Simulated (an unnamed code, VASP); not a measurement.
# TePtSe in two plane-wave programs, part 3 of 3

One calculation is typed for both programs; each brings its own data sets. How far apart do they land? The cell is taken from a series of runs on this material, whose earlier steps may have relaxed, scaled, displaced or heated it; both programs get it as it stands.

VASP 6.6.1 and the unnamed code.

So far: Set-up; the unnamed code: zone-centre phonons, PBEsol, pair 1; VASP: zone-centre phonons, PBEsol, pair 1; Differences.

## 5. The unnamed code: zone-centre phonons, PBEsol, pair 2

Level of this step: the unnamed code beside VASP: Kohn-Sham DFT, plane waves, PBEsol (unnamed code).

Second derivatives magnify differences that forces hide, and they need a tight electronic threshold.

The cell is taken from a series of runs on this material, whose earlier steps may have relaxed, scaled, displaced or heated it; both programs get it as it stands.

input.yaml

```yaml
crystal:
  lattice:
    - [3.9173966631, 0.0, 0.0]
    - [-1.9586983316, 3.3260441441, 0.0]
    - [0.0, 0.0, 30.0]
  atoms:
    - { symbol: Pt, position: [0.0002940701, 0.0005881401, 0.3335381353] }
    - { symbol: Se, position: [0.3352073414, 0.6704146829, 0.3753655011] }
    - { symbol: Te, position: [0.6644985885, 0.328997177, 0.2877630302] }
  periodic: [true, true, false]
kpoints:
  mp_grid: { grid: [9, 9, 1] }
hamiltonian:
  xc: pbesol
  pseudopotentials: { kind: paw, paw: { folder: soft_1 }, xc_functional: pbe }
scf:
  occupations: { method: fixed }
output:
  eigenvalues: true
phonons:
  method: dfpt
```

The run is started by

```bash
$ dft run input.yaml --threads 4 --pin off --max-ram 16384MiB --backend cpu --events-out ev --progress --plain --runs-dir out
```

Numbers of over 12 decimals in the logs are rounded to 6 here.

What it wrote:

```text
zone centre: on kpoints.mp_grid the ground state, and the responses unless they are solved on pairs of k-points, stand on 25 of the mesh's 81 k-points, reduced under 2 symmetry operations, with k and −k counted as one. Each operation leaves every solved displacement unchanged or reverses it
[...]
Crystal: 3 atoms, lattice volume = 390.883 Å³
[...]
k-point 24: bands = [... 21 lower, -7.9918, -7.0521, -6.9190, -5.7739, -4.1246, -3.4284, -0.0108 (-0.0108°), 0.7386, ... 1 higher]
  ° read free of the cell's end (the report's vacuum.weakly_bound_levels)
[...]
ASR residual: 2.435e-4 → 0.000e0 eV/Å²; symmetrization residual: 2.526e-5 eV/Å²
  ASR residual per site (eV/Å²): 2.44e-4 2.48e-5 6.59e-5
  Γ frequencies (cm⁻¹): 0.00 0.00 0.00 149.26 151.78 172.05 191.30 195.06 207.24
[...]
[key lines of the parts left out:]
SCF converged after 14 iterations
Free energy (F): -24712.132468 eV
Fermi energy:    -5.254164 eV
```

Elapsed: 1.9 min, on 4 threads of Arm Neoverse V1, shared host; peak memory 1.5 GiB.

## 6. VASP: zone-centre phonons, PBEsol, pair 2

The same cell, functional and mesh now go to VASP, with its own data sets.

INCAR

```
SYSTEM = TePtSe
PREC = Accurate
ENCUT = 500
EDIFF = 1E-08
NELM = 120
ISMEAR = 0
SIGMA = 0.01
LREAL = .FALSE.
ALGO = Normal
GGA = PS
NBANDS = 17
LASPH = .TRUE.
LORBIT = 11
LWAVE = .FALSE.
LCHARG = .FALSE.
ISIF = 2
IBRION = 8
GGA_COMPAT = .FALSE.
EFERMI = MIDGAP
NELMDL = -8
KPAR = 2
```

POSCAR

```
TePtSe
1.0
    3.9173966631      0.0000000000      0.0000000000
   -1.9586983316      3.3260441441      0.0000000000
    0.0000000000      0.0000000000     30.0000000000
Pt Se Te
1 1 1
Direct
    0.0002940701      0.0005881401      0.3335381353
    0.3352073415      0.6704146829      0.3753655011
    0.6644985886      0.3289971770      0.2877630302
```

KPOINTS

```
Automatic mesh
0
Gamma
9 9 1
0 0 0
```

PAW data sets: Pt, Se and Te (PBE family, release 64).

The run is started by

```bash
$ mpirun -np 2 vasp_std
```

What it wrote:

```text
[banner, memory and clock lines left out]
running    2 mpi-ranks, on    1 nodes
[...]
[... a notice as in an earlier step ...]

 LDA part: xc-table for (Slater+PW92), standard interpolation
 POSCAR, INCAR and KPOINTS ok, starting setup
[...]
entering main loop
       N       E                     dE             d eps       ncg     rms          rms(c)
DAV:   1     0.167305952450E+03    0.16731E+03   -0.63831E+03   850   0.860E+02
DAV:   2     0.365645523854E+01   -0.16365E+03   -0.15588E+03  1426   0.150E+02
DAV:   3    -0.157268831749E+02   -0.19383E+02   -0.19233E+02  1063   0.662E+01
DAV:   4    -0.160700041965E+02   -0.34312E+00   -0.34237E+00  1124   0.105E+01
[...]
DAV:  30    -0.152862341186E+02   -0.34211E-07    0.35656E-10   896   0.585E-05    0.297E-05
DAV:  31    -0.152862341395E+02   -0.20953E-07    0.41104E-10   855   0.349E-05    0.734E-06
DAV:  32    -0.152862341437E+02   -0.41950E-08    0.51926E-10   931   0.138E-05
   1 F= -.15286234E+02 E0= -.15286234E+02  d E =0.000000E+00
[...]
RMM:  12    -0.406453717533E-01   -0.16553E-07   -0.22035E-08  1579   0.175E-05    0.506E-06
RMM:  13    -0.406453838009E-01   -0.12048E-07   -0.79161E-09  1498   0.114E-05    0.154E-06
RMM:  14    -0.406453861453E-01   -0.23444E-08   -0.39360E-09  1458   0.783E-06    0.947E-07
 first order change of Fermi-energy  -0.63503E+00
 force on displaced ion       3 direction 2 :   0.000  -8.591  -0.099
 Linear response progress:
  Degree of freedom:   9/  9
       N       E                     dE             d eps       ncg     rms          rms(c)
RMM:   1    -0.776191619677E-01   -0.77619E-01    0.27471E-02  1999   0.103E+00
RMM:   2    -0.765185109150E-01    0.11007E-02   -0.14714E-03  1396   0.211E-01    0.148E-01
RMM:   3    -0.763192486308E-01    0.19926E-03   -0.13130E-04  1456   0.589E-02    0.999E-02
RMM:   4    -0.761869707113E-01    0.13228E-03   -0.11608E-04  1540   0.510E-02    0.210E-02
[...]
RMM:  18    -0.762221080500E-01   -0.16430E-07    0.10099E-08  1622   0.287E-05    0.778E-06
RMM:  19    -0.762221187851E-01   -0.10735E-07   -0.10268E-08  1525   0.170E-05    0.279E-06
RMM:  20    -0.762221247648E-01   -0.59797E-08    0.90502E-09  1499   0.128E-05    0.239E-06
 first order change of Fermi-energy  -0.34844E+00
 force on displaced ion       3 direction 3 :   0.000  -0.100  -9.875
 Linear response finished
```

Hardware: 2 MPI ranks of Intel Xeon 6975P-C (Granite Rapids), shared host.

Parts of OUTCAR (step 6):

```text
  Total       -1.0967067     -0.3106653     -0.0126191      0.0000000     -0.0009193      0.0000000
  in kB       -4.4952542     -1.2733758     -0.0517241      0.0000000     -0.0037682      0.0000000
  external PRESSURE =      -1.9401180 kB  Pullay stress =       0.0000000 kB

 POSITION                                       TOTAL-FORCE (eV/Angst)
 -----------------------------------------------------------------------------------
      0.00000      0.00196     10.00614         0.000000     -0.000937     -0.004601
      0.00000      2.22983     11.26097        -0.000000      0.000169      0.003234
      1.95870      1.09426      8.63289        -0.000000      0.000768      0.001367
 -----------------------------------------------------------------------------------
    total drift:                               -0.000000     -0.000181      0.000157

[... 2 further parts left out ...]
```

## 7. Differences

What differs besides the data sets and the points named for the pairs above, as far as they apply: the data sets hold 50 valence electrons in the unnamed code (on its PAW soft_1 files) and 22 in VASP. Total energies have different zeros and are not compared.

Both answers:

```
             quantity  unnamed  VASP  difference
optical mode 1 (cm⁻¹)   149.3  149.3     -0.06 %
optical mode 2 (cm⁻¹)   151.8  151.9     -0.07 %
optical mode 3 (cm⁻¹)   172.1  172.6     -0.30 %
optical mode 4 (cm⁻¹)   191.3  191.7     -0.22 %
optical mode 5 (cm⁻¹)   195.1  195.5     -0.24 %
optical mode 6 (cm⁻¹)   207.2  207.6     -0.19 %
```

Modes are paired by rising frequency, not by their patterns, so a pair may set unlike modes beside each other; they are those without the splitting of longitudinal modes. Where the cell holds vacuum, a pressure given here is an average over it and none of the material.

## 8. Summary of results

* r.m.s. difference of the optical zone-centre modes, each program's sorted by frequency (zone-centre phonons, PBEsol, pair 1): 0.39 cm⁻¹
* r.m.s. difference of the optical zone-centre modes, each program's sorted by frequency (zone-centre phonons, PBEsol, pair 2): 0.37 cm⁻¹

**Reading.** The r.m.s. difference of the optical zone-centre modes, each program's sorted by frequency is 0.39 cm⁻¹ (zone-centre phonons, PBEsol, pair 1). The data sets hold unlike numbers of valence electrons (50 in the unnamed code and 22 in VASP), so part of the differences may come from the potentials. How closely two codes agree says nothing of how well the functional describes the real material.

[Lines on the potential files, build, host, timing and source positions are cut from VASP's logs without a mark.]

[Logs are printed without paths, hosts, clocks, repeated set-up lines and the standing remarks that a program may print on its own settings, such as how far it seeks lower states.]

[Hosts, paths, dates, database ids (printed as entryN), source tags and the programs' standing remarks are cut or masked in the printed files.]

[VASP runs that did not converge can be left out without a line of their own.]
